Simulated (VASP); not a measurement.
All values below come from LDA (Ceperley-Alder, Perdew-Zunger) with spin-orbit coupling, VASP's LDA PAW potentials (set 64) (plane waves; VASP).

A VASP calculation is set up with these files.

**POSCAR**
```
Zr2SN2
12.92010
  0.2811214309   0.0000000000   0.0000000000
 -0.1405607542   0.2434582550   0.0000000000
  0.0000000000   0.0000000000   0.5000000000
Zr S N
2 1 2
Cart
  0.1405608431   0.0811526705   0.1479200000
 -0.0000001664   0.1623055845   0.3520800000
  0.0000000000   0.0000000000   0.0000000000
 -0.0000001664   0.1623055845   0.1828350000
  0.1405608431   0.0811526705   0.3171650000
```

**INCAR**
```
! general
SYSTEM        = Zr2SN2
PREC          = Accurate
ENCUT         = 400
LREAL         = .False.
LASPH         = .True.

! electronic loop
EDIFF         = 1E-6
NELM          = 100
ALGO          = Normal
LMAXMIX       = 4

! smearing
ISMEAR        = 0
SIGMA         = 0.01

! functional
GGA_COMPAT    = .False.

! spin
MAGMOM        = 15*0.0
LSORBIT       = .True.
LNONCOLLINEAR = .True.

! ions
ISIF          = 2

! output
LWAVE         = .False.
LCHARG        = .False.
LORBIT        = 11
```

KPOINTS:
```
kpoints
0
G
  5 5 3
0 0 0
```

POTCAR, in this order: Zr_sv S N (LDA.64 set). Program: vasp_ncl.

The run wrote:

### OSZICAR
```
       N       E                     dE             d eps       ncg     rms          rms(c)
DAV:   1     0.318908077164E+03    0.31891E+03   -0.18281E+04  1152   0.134E+03
DAV:   2    -0.290210292109E+02   -0.34793E+03   -0.33563E+03  1400   0.408E+02
DAV:   3    -0.587807529931E+02   -0.29760E+02   -0.29505E+02  1672   0.104E+02
DAV:   4    -0.608535242903E+02   -0.20728E+01   -0.20702E+01  1688   0.235E+01
DAV:   5    -0.609548916747E+02   -0.10137E+00   -0.10136E+00  1552   0.423E+00    0.333E+01
DAV:   6    -0.509298917860E+02    0.10025E+02   -0.65958E+01  1280   0.454E+01    0.134E+01
DAV:   7    -0.508727262501E+02    0.57166E-01   -0.56914E+00  1536   0.138E+01    0.761E+00
DAV:   8    -0.508702396047E+02    0.24866E-02   -0.99927E-01  1472   0.509E+00    0.188E+00
DAV:   9    -0.508450265776E+02    0.25213E-01   -0.20331E-01  1656   0.222E+00    0.842E-01
DAV:  10    -0.508454486886E+02   -0.42211E-03   -0.29656E-02  1360   0.108E+00    0.280E-01
DAV:  11    -0.508451982373E+02    0.25045E-03   -0.27178E-03  1456   0.324E-01    0.125E-01
DAV:  12    -0.508451454897E+02    0.52748E-04   -0.36556E-04  1544   0.108E-01    0.517E-02
DAV:  13    -0.508451350594E+02    0.10430E-04   -0.26015E-04  1360   0.871E-02    0.240E-02
DAV:  14    -0.508451311956E+02    0.38638E-05   -0.58570E-05  1400   0.445E-02    0.132E-02
DAV:  15    -0.508451306079E+02    0.58774E-06   -0.48072E-06  1160   0.130E-02
   1 F= -.50845131E+02 E0= -.50845131E+02  d E =-.778337E-31  mag=    -0.0000    -0.0000     0.0000
```

OUTCAR:
```
------------------------ aborting loop because EDIFF is reached ----------------------------------------
  FORCE on cell =-STRESS in cart. coord.  units (eV):
  Direction    XX          YY          ZZ          XY          YZ          ZX
  --------------------------------------------------------------------------------------
  Total       -5.2408406     -5.2408386     -5.1166540      0.0000008     -0.0000000      0.0000000
  in kB     -113.7693932   -113.7693505   -111.0735220      0.0000181     -0.0000000      0.0000000
  external PRESSURE =    -112.8707552 kB  Pullay stress =       0.0000000 kB
  volume of cell :       73.81
      direct lattice vectors                 reciprocal lattice vectors
     3.632117000  0.000000000  0.000000000     0.275321527  0.158957032  0.000000000
    -1.816059000  3.145505000  0.000000000     0.000000000  0.317913976  0.000000000
     0.000000000  0.000000000  6.460050000     0.000000000  0.000000000  0.154797563
 POSITION                                       TOTAL-FORCE (eV/Angst)
 -----------------------------------------------------------------------------------
      1.81606      1.04850      1.91114        -0.000000      0.000000      0.323733
     -0.00000      2.09700      4.54891        -0.000000     -0.000000     -0.323733
      0.00000      0.00000      0.00000        -0.000000      0.000000      0.000000
     -0.00000      2.09700      2.36225         0.000000      0.000000      0.019736
      1.81606      1.04850      4.09780         0.000000      0.000000     -0.019736
 -----------------------------------------------------------------------------------
    total drift:                                0.000000      0.000000      0.000000
  FREE ENERGIE OF THE ION-ELECTRON SYSTEM (eV)
  ---------------------------------------------------
  free  energy   TOTEN  =       -50.8451306079 eV

  energy  without entropy=      -50.8451306079  energy(sigma->0) =      -50.84513061

 total charge

# of ion       s       p       d       tot
------------------------------------------
    1        2.181   6.022   1.562   9.766
    2        2.181   6.022   1.562   9.766
    3        1.318   2.440   0.000   3.758
    4        1.258   2.466   0.000   3.724
    5        1.258   2.466   0.000   3.724
--------------------------------------------------
tot          8.197  19.418   3.125  30.740

 magnetization (x)

# of ion       s       p       d       tot
------------------------------------------
    1        0.000   0.000   0.000   0.000
    2        0.000   0.000  -0.000  -0.000
    3        0.000   0.000   0.000   0.000
    4        0.000   0.000   0.000   0.000
    5        0.000   0.000   0.000   0.000
--------------------------------------------------
tot          0.000   0.000  -0.000   0.000

 magnetization (y)

# of ion       s       p       d       tot
------------------------------------------
    1        0.000  -0.000   0.000   0.000
    2        0.000   0.000  -0.000   0.000
    3        0.000   0.000   0.000   0.000
    4        0.000   0.000   0.000   0.000
    5       -0.000   0.000   0.000   0.000
--------------------------------------------------
tot          0.000   0.000   0.000   0.000

 magnetization (z)

# of ion       s       p       d       tot
------------------------------------------
    1        0.000   0.000   0.000   0.000
    2        0.000   0.000   0.000   0.000
    3       -0.000  -0.000   0.000  -0.000
    4        0.000   0.000   0.000   0.000
    5        0.000   0.000   0.000   0.000
--------------------------------------------------
tot         -0.000  -0.000   0.000  -0.000

 Ion:    1  E_soc:     -0.1426473

 Ion:    2  E_soc:     -0.1426473

 Ion:    3  E_soc:     -0.0019385

 Ion:    4  E_soc:     -0.0001577

 Ion:    5  E_soc:     -0.0001577
```
(Selected blocks of OUTCAR.)

OUTCAR:
```
 val. band max:        7.9399181034   @ k =   0.0000   0.0000   0.0000

 cond. band min:       8.9042127080   @ k =   0.4000   0.2000   0.0000


 Fermi energy:         8.0187443002

 k-point     1 :       0.0000    0.0000    0.0000
  band No.  band energies     occupation
      1     -40.7051      1.00000
      2     -40.7051      1.00000
      3     -40.6536      1.00000
      4     -40.6536      1.00000
      5     -20.1193      1.00000
      6     -20.1193      1.00000
      7     -19.9223      1.00000
      8     -19.9223      1.00000
      9     -18.5152      1.00000
     10     -18.5152      1.00000
     11     -18.2584      1.00000
     12     -18.2584      1.00000
     13     -18.1736      1.00000
     14     -18.1736      1.00000
     15     -18.1684      1.00000
     16     -18.1684      1.00000
     17      -6.3507      1.00000
     18      -6.3507      1.00000
     19      -5.2983      1.00000
     20      -5.2983      1.00000
     21      -4.1430      1.00000
     22      -4.1430      1.00000
     23       3.4766      1.00000
     24       3.4766      1.00000
     25       3.4951      1.00000
     26       3.4951      1.00000
     27       3.7882      1.00000
     28       3.7882      1.00000
     29       3.8165      1.00000
     30       3.8165      1.00000
     31       3.8524      1.00000
     32       3.8524      1.00000
     33       3.8692      1.00000
     34       3.8692      1.00000
     35       6.9695      1.00000
     36       6.9695      1.00000
     37       7.0382      1.00000
     38       7.0382      1.00000
     39       7.9399      1.00000
     40       7.9399      1.00000
     41       9.5696      0.00000
     42       9.5696      0.00000
     43       9.5938      0.00000
     44       9.5938      0.00000
     45       9.9840      0.00000
     46       9.9840      0.00000
     47      11.4256      0.00000
     48      11.4373      0.00000

 k-point     2 :       0.2000    0.0000    0.0000
  band No.  band energies     occupation
...
```

At this cut-off the stress carries a Pulay error, which pulls relaxed volumes low.

The structure comes from a computed database's Zr2SN2 entry (P-3m1); how it stands against other phases isn't given here. The cell was not relaxed at this level. The run is one of a series of settings (GGA_COMPAT = .FALSE., LNONCOLLINEAR = .TRUE., LSORBIT = .TRUE., MAGMOM = 0.0 0.0 0.0 0.0 0.0 0.0 0.0 0.0 0.0 0.0 0.0 0.0 0.0 0.0 0.0, program vasp_ncl against the base run), some of them coarse on purpose.
